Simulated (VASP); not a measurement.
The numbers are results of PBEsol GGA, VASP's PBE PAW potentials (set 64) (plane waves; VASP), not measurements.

The input files of a VASP run:

File POSCAR:
```
Yb
1
   -0.0000000000     2.6409333667     2.6409333667
    2.6409333667    -0.0000000000     2.6409333667
    2.6409333667     2.6409333667    -0.0000000000
Yb
1
Direct
  1.0000000000   0.0000000000   1.0000000000
```

### KPOINTS
```
Automatic mesh
0
Gamma
11 11 11
0 0 0
```

INCAR:
```
GGA=PS
NSW=60   # most ionic steps
NELM=100
LWAVE=.FALSE.
SYSTEM=Yb
LASPH=.TRUE.
IBRION=2
LCHARG=.FALSE.
ALGO=Normal   # blocked Davidson
ISMEAR=1   # Methfessel-Paxton
LREAL=.FALSE.   # projection in real space or not
SIGMA=0.1   # width (eV)
PREC=Accurate
EDIFF=1E-6   # SCF stop (eV)
ENCUT=520   # plane-wave cut-off (eV)
EDIFFG=-0.01
LMAXMIX=6
ISIF=3   # ions, shape and volume
```

POTCAR, in this order: Yb_2 (PBE.64 set). Program: vasp_std.

What VASP printed:

### OSZICAR
```
       N       E                     dE             d eps       ncg     rms          rms(c)
DAV:   1     0.271810697110E+01    0.27181E+01   -0.43830E+03   912   0.873E+02
DAV:   2    -0.171504404470E+01   -0.44332E+01   -0.43718E+01  1144   0.509E+01
DAV:   3    -0.173980217668E+01   -0.24758E-01   -0.24754E-01  1288   0.432E+00
DAV:   4    -0.173983413318E+01   -0.31956E-04   -0.31955E-04  1272   0.129E-01
DAV:   5    -0.173983414050E+01   -0.73214E-08   -0.73419E-08  1144   0.214E-03    0.824E+00
DAV:   6    -0.174797747561E+01   -0.81433E-02   -0.88866E-04  1112   0.280E-01    0.494E+00
DAV:   7    -0.175280227973E+01   -0.48248E-02   -0.21509E-03  1104   0.437E-01    0.383E-02
DAV:   8    -0.175278249184E+01    0.19788E-04   -0.46104E-05   992   0.679E-02    0.176E-02
DAV:   9    -0.175278145645E+01    0.10354E-05   -0.72359E-06  1192   0.251E-02    0.315E-03
DAV:  10    -0.175278090782E+01    0.54863E-06   -0.16278E-06   928   0.102E-02
   1 F= -.17527809E+01 E0= -.17531083E+01  d E =-.175278E+01
```

### OUTCAR
```
------------------------ aborting loop because EDIFF is reached ----------------------------------------
  FORCE on cell =-STRESS in cart. coord.  units (eV):
  Direction    XX          YY          ZZ          XY          YZ          ZX
  --------------------------------------------------------------------------------------
  Total       -0.0095528     -0.0095528     -0.0095528     -0.0000000     -0.0000000     -0.0000000
  in kB       -0.4154709     -0.4154709     -0.4154709     -0.0000000     -0.0000000     -0.0000000
  external PRESSURE =      -0.4154709 kB  Pullay stress =       0.0000000 kB
  volume of cell :       36.84
      direct lattice vectors                 reciprocal lattice vectors
     0.000000000  2.640933367  2.640933367    -0.189327003  0.189327003  0.189327003
     2.640933367  0.000000000  2.640933367     0.189327003 -0.189327003  0.189327003
     2.640933367  2.640933367  0.000000000     0.189327003  0.189327003 -0.189327003
 POSITION                                       TOTAL-FORCE (eV/Angst)
 -----------------------------------------------------------------------------------
      0.00000      0.00000      0.00000         0.000000      0.000000      0.000000
 -----------------------------------------------------------------------------------
    total drift:                               -0.000000      0.000000      0.000000
  FREE ENERGIE OF THE ION-ELECTRON SYSTEM (eV)
  ---------------------------------------------------
  free  energy   TOTEN  =        -1.7527809078 eV

  energy  without entropy=       -1.7537630881  energy(sigma->0) =       -1.75310830

 reached required accuracy - stopping structural energy minimisation
```
(Selected blocks of OUTCAR.)

The 4f electrons are frozen in the core of the potential as a full, non-magnetic shell (divalent Yb), so the 4f levels are missing from the bands.

The compound is Yb in the fcc structure. It was relaxed first, which changed the volume by -10 %. The start is the result of an earlier pass.
